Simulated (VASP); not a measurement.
ZnCl2 (space group P4_2/nmc): the band gap from VASP (plane waves, PAW) at several levels of theory. Gaps are without spin-orbit coupling. Each level names its cell: its own relaxed one, PBE's, or the starting one. A gap is the smallest over the k-mesh and a band path; hybrids may have named points in place of the path, and GW has the mesh alone. Without a dispersion term in the relaxation, distances and binding between the weakly bound layers, chains or molecules are unreliable, and so is what depends on them.

| level | band gap (eV) |
|---|---|
| LDA (own cell) | 3.66 |
| PBEsol (own cell) | 3.80 |

The cell of the LDA (own cell) run:

ZnCl₂ is taken in the tetragonal space group P4₂/nmc, origin choice 1 (No. 137), Pearson symbol tP6. Conventional cell: a = 3.586 Å, b = 3.586 Å, c = 10.159 Å, α = 90.00°, β = 90.00°, γ = 90.00°. Zn on 2a has 4 Cl at 2.243 Å (tetrahedral). Cl on 4d sees 2 Zn at 2.243 Å (bent). (Neighbours: up to the widest gap in distance over summed covalent radii, below 1.35, at either atom; cation-cation and far metal-metal contacts left out.)

Only levels that ran to the end are used. Left out are those held back, those with too coarse a band path, GW runs whose mesh misses a band edge, hybrids' fits of cells that aren't cubic and levels without matching references; a question may draw on a part of the rest.

The structure comes from a computed database's ZnCl2 entry (P4_2/nmc); how it stands against other phases isn't given here.
